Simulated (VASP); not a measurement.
Output of a VASP run:

**OSZICAR**
```
       N       E                     dE             d eps       ncg     rms          rms(c)
DAV:   1     0.392375713852E+03    0.39238E+03   -0.13919E+04 24656   0.136E+03
DAV:   2     0.246481844064E+02   -0.36773E+03   -0.33677E+03 25792   0.322E+02
DAV:   3    -0.450664479040E+02   -0.69715E+02   -0.59483E+02 24796   0.157E+02
DAV:   4    -0.551298551564E+02   -0.10063E+02   -0.91971E+01 42880   0.529E+01
DAV:   5    -0.558114518964E+02   -0.68160E+00   -0.66428E+00 43104   0.163E+01    0.343E+01
DAV:   6    -0.778920470576E+02   -0.22081E+02   -0.41603E+02 44772   0.282E+02    0.664E+01
DAV:   7    -0.582230552283E+02    0.19669E+02   -0.13696E+02 35480   0.182E+02    0.417E+01
DAV:   8    -0.502147193896E+02    0.80083E+01   -0.43108E+01 36406   0.921E+01    0.213E+01
DAV:   9    -0.473563394378E+02    0.28584E+01   -0.93724E+00 32506   0.457E+01    0.110E+01
DAV:  10    -0.468515196444E+02    0.50482E+00   -0.51772E+00 38296   0.252E+01    0.521E+00
DAV:  11    -0.469361439937E+02   -0.84624E-01   -0.18081E+00 35326   0.202E+01    0.102E+01
DAV:  12    -0.464264156138E+02    0.50973E+00   -0.39954E+00 45844   0.211E+01    0.496E+00
DAV:  13    -0.464608890093E+02   -0.34473E-01   -0.10497E+00 47358   0.111E+01    0.456E+00
DAV:  14    -0.463845274570E+02    0.76362E-01   -0.19381E-01 37742   0.702E+00    0.132E+00
DAV:  15    -0.463701524421E+02    0.14375E-01   -0.11018E-01 46194   0.307E+00    0.133E+00
DAV:  16    -0.463685438523E+02    0.16086E-02   -0.11738E-02 38808   0.141E+00    0.930E-01
DAV:  17    -0.463676294456E+02    0.91441E-03   -0.35975E-03 33642   0.979E-01    0.733E-01
DAV:  18    -0.463655889843E+02    0.20405E-02   -0.34109E-03 46910   0.641E-01    0.301E-01
DAV:  19    -0.463654712287E+02    0.11776E-03   -0.16706E-03 46076   0.327E-01    0.132E-01
DAV:  20    -0.463654298873E+02    0.41341E-04   -0.22601E-04 44078   0.148E-01    0.675E-02
DAV:  21    -0.463654088984E+02    0.20989E-04   -0.67900E-05 44288   0.789E-02    0.307E-02
DAV:  22    -0.463654081818E+02    0.71659E-06   -0.80165E-06 35622   0.349E-02
   1 F= -.46365408E+02 E0= -.46321095E+02  d E =-.886256E-01  mag=    -0.0030     0.0014     6.5724
```

### OUTCAR
```
------------------------ aborting loop because EDIFF is reached ----------------------------------------
  FORCE on cell =-STRESS in cart. coord.  units (eV):
  Direction    XX          YY          ZZ          XY          YZ          ZX
  --------------------------------------------------------------------------------------
  Total       -6.4549486     -6.4537319     -6.7666264      0.0006507      0.0000075      0.0000008
  in kB     -119.5263921   -119.5038620   -125.2977353      0.0120491      0.0001384      0.0000139
  external PRESSURE =    -121.4426631 kB  Pullay stress =       0.0000000 kB
  volume of cell :       86.52
      direct lattice vectors                 reciprocal lattice vectors
     5.022680000  0.000000000  0.000000000     0.199096896  0.114948659  0.000000000
    -2.511340000  4.349768000  0.000000000     0.000000000  0.229897319  0.000000000
     0.000000000  0.000000000  3.960390000     0.000000000  0.000000000  0.252500385
 POSITION                                       TOTAL-FORCE (eV/Angst)
 -----------------------------------------------------------------------------------
      0.00000      0.00000      0.00000        -0.000003      0.000004     -0.000001
     -0.00000      2.89985      0.00000         0.000049     -0.000069      0.000000
      2.51134      1.44992      0.00000        -0.000048      0.000062      0.000000
      2.51134      0.00000      1.98019         0.000003     -0.000006      0.000000
      1.25567      2.17488      1.98019        -0.000008      0.000006     -0.000001
     -1.25567      2.17488      1.98019         0.000006      0.000003      0.000001
 -----------------------------------------------------------------------------------
    total drift:                                0.000001      0.000001      0.000000
  FREE ENERGIE OF THE ION-ELECTRON SYSTEM (eV)
  ---------------------------------------------------
  free  energy   TOTEN  =       -46.3654081818 eV

  energy  without entropy=      -46.2767825694  energy(sigma->0) =      -46.32109538

 total charge

# of ion       s       p       d       f       tot
--------------------------------------------------
    1        2.065   5.607   0.849   0.197   8.718
    2        0.507   0.425   7.291   0.000   8.223
    3        0.507   0.425   7.291   0.000   8.223
    4        0.508   0.437   7.258   0.000   8.203
    5        0.508   0.437   7.258   0.000   8.203
    6        0.508   0.437   7.258   0.000   8.203
--------------------------------------------------
tot          4.602   7.769  37.205   0.197  49.773

 magnetization (x)

# of ion       s       p       d       f       tot
--------------------------------------------------
    1        0.000   0.000   0.000   0.000   0.000
    2       -0.000   0.000  -0.001   0.000  -0.001
    3       -0.000   0.000  -0.001   0.000  -0.001
    4        0.000   0.000  -0.001   0.000  -0.001
    5        0.000   0.000  -0.001   0.000  -0.001
    6        0.000   0.000  -0.001   0.000  -0.001
--------------------------------------------------
tot          0.000   0.000  -0.003   0.000  -0.003

 magnetization (y)

# of ion       s       p       d       f       tot
--------------------------------------------------
    1       -0.000  -0.000  -0.000  -0.000  -0.000
    2        0.000  -0.000   0.000   0.000   0.000
    3        0.000  -0.000   0.000   0.000   0.000
    4       -0.000  -0.000   0.000   0.000   0.000
    5       -0.000  -0.000   0.000   0.000   0.000
    6       -0.000  -0.000   0.000   0.000   0.000
--------------------------------------------------
tot         -0.000  -0.000   0.001  -0.000   0.001

 magnetization (z)

# of ion       s       p       d       f       tot
...
```
(Selected blocks of OUTCAR.)

POSCAR:
```
LaCo5
1
    5.0226800000     0.0000000000     0.0000000000
   -2.5113400000     4.3497680000     0.0000000000
    0.0000000000     0.0000000000     3.9603900000
La Co
1 5
Direct
  0.0000000000   0.0000000000   0.0000000000
  0.3333330000   0.6666670000   0.0000000000
  0.6666670000   0.3333330000   0.0000000000
  0.5000000000   0.0000000000   0.5000000000
  0.5000000000   0.5000000000   0.5000000000
  0.0000000000   0.5000000000   0.5000000000
```

Problem. Reconstruct the remaining input files.

Solution. This is not unique; one that fits is the input of the run itself, LDA (Ceperley-Alder, Perdew-Zunger) with spin-orbit coupling, plane waves, VASP's LDA PAW potentials (set 64).

### INCAR
```
SYSTEM  =  LaCo5
SIGMA  =  0.05   # width (eV)
LWAVE  =  F
ISIF  =  2   # forces and stress, cell fixed
LSORBIT  =  T
GGA_COMPAT  =  F
ISYM  =  0
LCHARG  =  F
ISMEAR  =  -1
PREC  =  Accurate
EDIFF  =  1E-6
NELM  =  100
LREAL  =  F   # projection in real space or not
ALGO  =  Normal
LMAXMIX  =  6   # l cut-off of mixed one-centre charges
ENCUT  =  300
LORBIT  =  11   # lm-projected
LASPH  =  T
LNONCOLLINEAR  =  T
```

### KPOINTS
```
Automatic mesh
0
Gamma
5 5 6
0 0 0
```

POTCAR, in this order: La Co (LDA.64 set). Program: vasp_ncl. The INCAR's line for the spin-polarised start is left out here.

At this cut-off the stress carries a Pulay error, which pulls relaxed volumes low. The run has a spin-polarised start.

The structure comes from a computed database's LaCo5 entry (P6/mmm); how it stands against other phases isn't given here. The cell was not relaxed at this level. The run is one of a series of settings (GGA_COMPAT = .FALSE., ISPIN removed, ISYM = 0, LNONCOLLINEAR = .TRUE., LSORBIT = .TRUE., another spin-polarised start, program vasp_ncl against the base run), some of them coarse on purpose.
